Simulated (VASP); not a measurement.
Input:

```
CELL_PARAMETERS angstrom
      5.24060     0.00000     0.00000
      0.00000     3.21966     0.00000
      0.00000     0.00000    26.29266
ATOMIC_POSITIONS crystal
  Ga 0.00000 0.00000 0.67675
  Ga 0.50000 0.50000 0.64140
  Ga 0.00000 0.50000 0.57070
  Ga 0.50000 0.00000 0.53535
  Ga 0.00000 0.00000 0.46465
  Ga 0.50000 0.50000 0.42930
  Ga 0.00000 0.50000 0.35860
  Ga 0.50000 0.00000 0.32325
  N  0.37700 0.00000 0.67675
  N  0.87700 0.50000 0.64140
  N  0.37700 0.50000 0.57070
  N  0.87700 0.00000 0.53535
  N  0.37700 0.00000 0.46465
  N  0.87700 0.50000 0.42930
  N  0.37700 0.50000 0.35860
  N  0.87700 0.00000 0.32325
```

The numbers are results of PBE GGA, VASP's PBE PAW potentials (set 64) (plane waves; VASP), not measurements. Run with PREC = Normal, EDIFF = 1E-5, 450 eV cut-off, 4×6×1 Γ-centred mesh, Gaussian smearing of 0.050 eV, potentials Ga_d N.

Task: The ions are relaxed. What does this cell relax into?

Result: 
```
CELL_PARAMETERS angstrom
      5.24060     0.00000     0.00000
      0.00000     3.21966     0.00000
      0.00000     0.00000    26.29266
ATOMIC_POSITIONS crystal
  Ga 0.02786 0.00000 0.66622
  Ga 0.49251 0.50000 0.64573
  Ga 0.00104 0.50000 0.56883
  Ga 0.49607 0.00000 0.53653
  Ga 0.99607 0.00000 0.46347
  Ga 0.50104 0.50000 0.43117
  Ga 0.99251 0.50000 0.35427
  Ga 0.52786 0.00000 0.33378
  N  0.37303 0.00000 0.67629
  N  0.86836 0.50000 0.64232
  N  0.37536 0.50000 0.57094
  N  0.87378 0.00000 0.53532
  N  0.37378 0.00000 0.46468
  N  0.87536 0.50000 0.42906
  N  0.36836 0.50000 0.35768
  N  0.87303 0.00000 0.32371
```

Task: How much energy does the relaxation gain?

Result: The energy (σ→0) changes by -66.8 meV/atom, in 21 ionic steps.

The cell is a thin slab with vacuum, built from GaN (wurtzite): (100) face.
